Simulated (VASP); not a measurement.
Write the native input for VASP 6.6.1 that does the following.

- Task: single point
- Functional: PBE
- Potentials or basis: VASP PAW PBE potentials, release 64 (Sb, C, I)
- Cutoff: 520 eV
- k mesh: 5 × 5 × 2, shifted
- Occupations: fermi-dirac, width 0.1 eV
- Spin: no spin polarisation
- Dipole correction: no
- Further INCAR settings: ALGO = Normal; EDIFF = 1e-06; NBANDS = 25

The structure of SbCI lies in POSCAR:

```
SbCI
1.0
    0.0322330000      3.9538780000     -0.0361620000
    3.6902940000     -1.9470320000     -0.0370360000
    0.7190830000      0.1017750000    -10.5142720000
Sb C I
2 2 2
Direct
    0.1755580000      0.2644630000      0.8581820000
    0.8759450000      0.7579950000      0.1219350000
    0.4073440000      0.8492200000      0.9522870000
    0.5772650000      0.1394670000      0.0336950000
    0.1869570000      0.3560490000      0.3290400000
    0.8152090000      0.6705420000      0.6713950000
```

The cell was built by a generator and needn't be a form met in nature.

The input as run:

INCAR

```
  PREC = Accurate
  ENCUT = 520
  EDIFF = 1E-6
  ISMEAR = -1
  SIGMA = 0.1
  LREAL = False
  LASPH = True
  NELM = 100
  ALGO = Normal
  ISIF = 2
  LWAVE = False
  LCHARG = True
  GGA = PE
  LELF = True
  LVHAR = True
  NBANDS = 25
```

KPOINTS

```
Automatic mesh
0
Gamma
  5 5 2
  0 0.5 0.5
```

Potentials or basis: VASP PAW PBE potentials, release 64 (Sb, C, I).

Launch:

```console
$ cat potpaw_PBE.64/Sb/POTCAR potpaw_PBE.64/C/POTCAR potpaw_PBE.64/I/POTCAR > POTCAR
$ mpirun -np 1 vasp_std > vasp.out
```

Results of the run:

```
Pressure               : 1.5 GPa
Largest force          : 2.420 eV/Å
Band gap on the k mesh : none (metal or under the smearing width)
```

Caveat: forces of over 1 eV/Å show positions far from the minimum, so gaps and moduli don't describe the material at rest.

It took 68 s on 1 thread of Intel(R) Xeon(R) Platinum 8375C CPU @ 2.90GHz (Ice Lake), on a shared host, peak memory 0.3 GiB.
